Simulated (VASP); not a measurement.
Input for VASP

### KPOINTS
```
Automatic mesh
0
Gamma
8 8 8
0 0 0
```

**POSCAR**
```
CsF
1
   -0.0000000000     3.0586198974     3.0586198974
    3.0586198974     0.0000000000     3.0586198974
    3.0586198974     3.0586198974     0.0000000000
Cs F
1 1
Direct
  0.0000000000   1.0000000000   0.0000000000
  0.5081736211   0.4918263789   0.5081736211
```

### INCAR
```
# general
SYSTEM  = CsF
PREC    = Accurate
ENCUT   = 600   # plane-wave cut-off (eV)
LREAL   = .FALSE.   # projection in real space or not
LASPH   = .TRUE.   # aspherical one-centre terms

# electronic loop
EDIFF   = 1E-7   # SCF stop (eV)
NELM    = 100   # most electronic steps
ALGO    = Normal
LMAXMIX = 4

# smearing
ISMEAR  = 0   # Gaussian
SIGMA   = 0.05   # width (eV)

# functional
GGA     = PE

# ions
ISIF    = 2

# output
LWAVE   = .FALSE.
LCHARG  = .FALSE.
```

POTCAR, in this order: Cs_sv F (PBE.64 set). Program: vasp_std.

Q: Translate this PBE calculation to the unnamed code.

A: One equivalent input (not run):
Unnamed-code input:
```yaml
crystal:
  lattice:
    - [0.0000000, 3.0586199, 3.0586199]
    - [3.0586199, 0.0000000, 3.0586199]
    - [3.0586199, 3.0586199, 0.0000000]
  atoms:
    - { symbol: Cs, position: [0.0000000, 1.0000000, 0.0000000] }
    - { symbol: F, position: [0.5081736, 0.4918264, 0.5081736] }
kpoints:
  mp_grid: { grid: [8, 8, 8] }
hamiltonian:
  xc: pbe
  pseudopotentials: { kind: paw }
scf:
  occupations: { method: gaussian, width: 0.05 }
  max_iter: 100
output: { forces: true, stress: true, eigenvalues: true }
```
The two are equivalent in intent, not identical: each code has its own PAW files, so the cut-off isn't converted (ENCUT is set for VASP's; basis.ecutwfc is left out, and the unnamed code then takes the one that its files recommend); the unnamed code stops its SCF on the density residual and VASP on the energy change (EDIFF).

The compound is CsF in the rock salt structure. This cell was strained or had an atom moved on purpose.
